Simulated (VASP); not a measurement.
The system is Ga20As20H3N, a slab with vacuum.

```xyz
44
Lattice="7.9945 0.0000 0.0000 0.0000 11.3060 0.0000 0.0000 0.0000 23.4945" Properties=species:S:1:pos:R:3 pbc="T T T"
Ga    0.0000    0.0000    2.4998
Ga    5.9951    2.5258    4.6731
Ga    2.0002    2.5258    4.6731
Ga    3.9973    0.0000    2.4998
Ga    3.9973   10.9736    6.4469
Ga    2.0130    2.4851    8.6812
Ga    5.9815    2.4839    8.6812
Ga    0.0000   10.9736    6.4469
Ga    0.0000    0.0678   10.0980
Ga    3.9973    0.0577   10.0980
Ga    0.0000    5.6530    2.4998
Ga    5.9983    8.1686    4.6801
Ga    1.9962    8.1686    4.6801
Ga    3.9973    5.6530    2.4998
Ga    3.9973    5.3398    6.4493
Ga    1.9986    8.1041    8.7517
Ga    5.9959    8.1030    8.7517
Ga    0.0000    5.3285    6.4657
Ga    0.0000    5.7355   10.1543
Ga    3.9973    5.5309   10.3423
As    0.0000    3.9503    4.3958
As    3.9973    3.9526    4.3864
As    5.9959    1.4132    2.4998
As    1.9986    1.4132    2.4998
As    3.9973    3.9232    8.4768
As    0.0000    3.9040    8.5168
As    1.9978    1.0888    6.6372
As    5.9975    1.0888    6.6372
As    5.9927    1.2448   10.8521
As    2.0018    1.2448   10.8521
As    0.0000    9.5943    4.3841
As    3.9973    9.5931    4.3864
As    5.9959    7.0662    2.4998
As    1.9986    7.0662    2.4998
As    3.9973    9.5343    8.4933
As    0.0000    9.5423    8.4933
As    1.9962    6.7553    6.6607
As    5.9983    6.7553    6.6584
As    5.9863    6.8899   10.8944
As    2.0082    6.8899   10.8921
N     3.9973    4.0803   11.9070
H     3.1746    3.4619   11.8436
H     3.9973    4.5190   12.8304
H     4.8207    3.4630   11.8436
```

The cell was built by a generator and needn't be a form met in nature.

Base run:

| Item | Value |
| --- | --- |
| Program | VASP 6.6.1 |
| Functional | rev-vdW-DF2 |
| Potentials or basis | VASP PAW PBE potentials, release 64 (Ga_d, As, N, H) |
| Cutoff | 400 eV |
| k mesh | 3 × 2 × 1 |
| Occupations | gaussian, width 0.03 eV |
| Spin | no spin polarisation |

Its results: band gap on the k mesh 0.20 eV, direct; largest force 1.379 eV/Å.

Question: The run is repeated on the same cell with these changes: functional from rev-vdW-DF2 to PBE; dispersion from none to D3(BJ). What comes out?

Answer: Band gap on the k mesh 0.26 eV, direct; largest force 1.375 eV/Å.

Several settings changed at once, so the effect can't be laid on one alone.

Caveats: the PAW data sets were made with another functional, which shifts forces and pressure a little (some runs).

A k mesh can miss the band edges.

Wall-clock times with 44 atoms in the input: PBE+D3(BJ) single point, 8.5 min; rev-vdW-DF2 single point, 11 min. They ran on 8 MPI ranks of Intel Xeon Platinum 8559C (Emerald Rapids). Launch command: `mpirun -np 8 vasp_std > vasp.out`. This isn't a like-for-like benchmark. The hosts were shared with other jobs.
